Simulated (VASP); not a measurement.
VASP runs on Tb (hcp) share one base input (PBE GGA, plane waves, VASP's PBE PAW potentials (set 64)) and change the settings named in each case.

**INCAR**
```
! general
SYSTEM  = Tb
PREC    = Accurate
ENCUT   = 400
LREAL   = .False.
LASPH   = .True.   ! aspherical one-centre terms

! electronic loop
EDIFF   = 1E-6
NELM    = 100   ! most electronic steps
ALGO    = Normal
LMAXMIX = 6   ! l cut-off of mixed one-centre charges

! smearing
ISMEAR  = 1   ! Methfessel-Paxton
SIGMA   = 0.1

! functional
GGA     = PE   ! PBE

! ions
ISIF    = 2   ! forces and stress, cell fixed

! output
LWAVE   = .False.
LCHARG  = .False.
```

KPOINTS:
```
Automatic
0
gamma
11 11 6
0 0 0
```

### POSCAR
```
Tb
1
    1.7552940000    -3.0989370000     0.0000000000
    1.7552940000     3.0989370000     0.0000000000
    0.0000000000     0.0000000000     5.6775380000
Tb
2
Direct
  0.3333330000   0.6666670000   0.2500000000
  0.6843350000   0.3510010000   0.7500000000
```

POTCAR, in this order: Tb_3 (PBE.64 set). Program: vasp_std.

```tsv
change	E(σ→0) (eV/atom)	pressure (GPa)	electronic steps
base run	-4.5460	1.98	11
EDIFF = 1E-2	-4.5413	-1.58	6
EDIFF = 1E-3	-4.5460	2.32	8
EDIFF = 1E-4	-4.5460	1.92	9
EDIFF = 1E-5	-4.5460	2.03	10
EDIFF = 1E-8	-4.5460	1.98	14
```
 The 4f electrons are frozen in the core of the lanthanide potential, so the 4f bands and their magnetism are missing from this metal, and the runs are not spin-polarised.

Left out are runs that ran out of time, are held back, or changed the cell or the kind of run, fixed moments of cells without a moment, rows past the twelfth, gaps on odd meshes, pressures of charged cells and columns that move by less than the noise.

The compound is Tb in the hcp structure. The cell was not relaxed at this level, it is distorted from the ideal structure.
